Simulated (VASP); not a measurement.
Computed with PBEsol GGA, VASP's PBE PAW potentials (set 64) (plane waves; VASP).

A VASP calculation is set up with these files.

### POSCAR
```
Ba
1
   -1.9230462109     1.9230462109     1.9230462109
    1.9230462109    -1.9230462109     1.9230462109
    1.9230462109     1.9230462109    -1.9230462109
Ba
1
Direct
  1.0000000000   1.0000000000   1.0000000000
```

File KPOINTS:
```
Automatic mesh
0
Gamma
13 13 13
0 0 0
```

**INCAR**
```
! general
SYSTEM  = Ba
PREC    = Accurate
ENCUT   = 500
LREAL   = .FALSE.   ! projection in real space or not
LASPH   = .TRUE.

! electronic loop
EDIFF   = 1E-6   ! SCF stop (eV)
NELM    = 100   ! most electronic steps
ALGO    = Normal   ! blocked Davidson
LMAXMIX = 4

! smearing
ISMEAR  = 1
SIGMA   = 0.1   ! width (eV)

! functional
GGA     = PS   ! PBEsol

! ions
IBRION  = 2   ! conjugate gradients
NSW     = 40
ISIF    = 3   ! ions, shape and volume
EDIFFG  = -0.02   ! ionic stop
PSTRESS = 300   ! kbar

! output
LWAVE   = .FALSE.
LCHARG  = .FALSE.
```

POTCAR, in this order: Ba_sv (PBE.64 set). Program: vasp_std.

Output of the run:

**OSZICAR**
```
       N       E                     dE             d eps       ncg     rms          rms(c)
DAV:   1     0.464651622104E+02    0.46465E+02   -0.50940E+03  1520   0.983E+02
DAV:   2    -0.148508767781E+00   -0.46614E+02   -0.45847E+02  1948   0.159E+02
DAV:   3    -0.122442488090E+01   -0.10759E+01   -0.10565E+01  1836   0.248E+01
DAV:   4    -0.123865375802E+01   -0.14229E-01   -0.14208E-01  2189   0.248E+00
DAV:   5    -0.123881754175E+01   -0.16378E-03   -0.16376E-03  1817   0.165E-01    0.804E+00
DAV:   6    -0.110183633763E+01    0.13698E+00   -0.15070E-01  1817   0.300E+00    0.424E+00
DAV:   7    -0.105411826126E+01    0.47718E-01   -0.14906E-01  2118   0.288E+00    0.360E-01
DAV:   8    -0.105382804587E+01    0.29022E-03   -0.26938E-03  2038   0.437E-01    0.583E-02
DAV:   9    -0.105378563239E+01    0.42413E-04   -0.95380E-05  1771   0.748E-02    0.171E-02
DAV:  10    -0.105377917665E+01    0.64557E-05   -0.45660E-06  2103   0.232E-02    0.958E-04
DAV:  11    -0.105377919938E+01   -0.22729E-07   -0.39473E-08   878   0.153E-03
   1 F= 0.42726950E+01 E0= 0.42729262E+01  d E =0.427269E+01
       N       E                     dE             d eps       ncg     rms          rms(c)
DAV:   1    -0.437531017167E+01   -0.33215E+01   -0.13781E+02  1564   0.101E+02    0.174E+01
DAV:   2    -0.609515572224E+00    0.37658E+01   -0.48835E+00  1651   0.193E+01    0.575E+00
DAV:   3     0.317621363314E+00    0.92714E+00   -0.41578E+00  2137   0.151E+01    0.257E+00
DAV:   4     0.278031874836E+00   -0.39589E-01   -0.37629E-02  2040   0.166E+00    0.670E-01
DAV:   5     0.265709463915E+00   -0.12322E-01   -0.29827E-02  2154   0.118E+00    0.178E-01
DAV:   6     0.265328964054E+00   -0.38050E-03   -0.79993E-04  2209   0.311E-01    0.793E-02
DAV:   7     0.265307002744E+00   -0.21961E-04   -0.19198E-04  2118   0.974E-02    0.544E-03
DAV:   8     0.265306584960E+00   -0.41778E-06   -0.19423E-06  1493   0.148E-02
   2 F= 0.43312581E+01 E0= 0.43312904E+01  d E =0.585632E-01
       N       E                     dE             d eps       ncg     rms          rms(c)
DAV:   1    -0.166863857321E+01   -0.19339E+01   -0.31332E+01  1519   0.463E+01    0.819E+00
DAV:   2    -0.786014331482E+00    0.88262E+00   -0.19908E+00  1612   0.130E+01    0.332E+00
DAV:   3    -0.517112401823E+00    0.26890E+00   -0.13448E+00  1854   0.856E+00    0.130E+00
DAV:   4    -0.523074148086E+00   -0.59617E-02   -0.17885E-02  1561   0.134E+00    0.753E-01
DAV:   5    -0.534475654288E+00   -0.11402E-01   -0.48975E-03  2215   0.498E-01    0.205E-01
DAV:   6    -0.535107147566E+00   -0.63149E-03   -0.32544E-04  2231   0.164E-01    0.503E-02
DAV:   7    -0.535112997789E+00   -0.58502E-05   -0.43078E-05  1675   0.747E-02    0.961E-03
DAV:   8    -0.535112264178E+00    0.73361E-06   -0.23317E-06  1629   0.164E-02
   3 F= 0.41532456E+01 E0= 0.41535500E+01  d E =-.119449E+00
       N       E                     dE             d eps       ncg     rms          rms(c)
DAV:   1    -0.523373112172E+00    0.11740E-01   -0.11595E-02  1529   0.899E-01    0.144E-01
DAV:   2    -0.523052352428E+00    0.32076E-03   -0.59346E-04  1602   0.228E-01    0.518E-02
DAV:   3    -0.522969850345E+00    0.82502E-04   -0.39781E-04  2003   0.146E-01    0.205E-02
DAV:   4    -0.522974395239E+00   -0.45449E-05   -0.44465E-06  1563   0.184E-02    0.933E-03
DAV:   5    -0.522978397439E+00   -0.40022E-05   -0.28086E-06  1927   0.104E-02    0.203E-03
DAV:   6    -0.522978686654E+00   -0.28921E-06   -0.39105E-08   762   0.201E-03
   4 F= 0.41531663E+01 E0= 0.41534466E+01  d E =-.119529E+00
```

**OUTCAR**
```
------------------------ aborting loop because EDIFF is reached ----------------------------------------
  FORCE on cell =-STRESS in cart. coord.  units (eV):
  Direction    XX          YY          ZZ          XY          YZ          ZX
  --------------------------------------------------------------------------------------
  Total        4.6735345      4.6735345      4.6735345      0.0000000      0.0000000      0.0000000
  in kB      299.8325271    299.8325271    299.8325271      0.0000000      0.0000000      0.0000000
  external PRESSURE =      -0.1674729 kB  Pullay stress =     300.0000000 kB
  volume of cell :       24.97
      direct lattice vectors                 reciprocal lattice vectors
    -1.841361680  1.841361680  1.841361680     0.000000000  0.271538180  0.271538180
     1.841361680 -1.841361680  1.841361680     0.271538180  0.000000000  0.271538180
     1.841361680  1.841361680 -1.841361680     0.271538180  0.271538180  0.000000000
 POSITION                                       TOTAL-FORCE (eV/Angst)
 -----------------------------------------------------------------------------------
      1.84136      1.84136      1.84136         0.000000      0.000000      0.000000
 -----------------------------------------------------------------------------------
    total drift:                               -0.000000     -0.000000      0.000000
  FREE ENERGIE OF THE ION-ELECTRON SYSTEM (eV)
  ---------------------------------------------------
  free  energy   TOTEN  =        -0.5229786867 eV

  energy  without entropy=       -0.5221376905  energy(sigma->0) =       -0.52269835
  enthalpy is  TOTEN    =         4.1531662837 eV   P V=        4.6761449704

 reached required accuracy - stopping structural energy minimisation
```
(Selected blocks of OUTCAR.)

**CONTCAR**
```
Ba
   1.00000000000000
    -1.8413616803698958    1.8413616803698958    1.8413616803698958
     1.8413616803698958   -1.8413616803698958    1.8413616803698958
     1.8413616803698958    1.8413616803698958   -1.8413616803698958
  Ba
     1
Direct
     1.0000000000000000    1.0000000000000000    1.0000000000000000
```

Energy and stress use the plane-wave basis of the starting cell.

The crystal is elemental Ba in the bcc structure. This run relaxes it under an external pressure of 30 GPa, where bcc is hypothetical: real barium leaves this structure at much lower pressure. Symmetry was kept, so distortions that lower it aren't found.
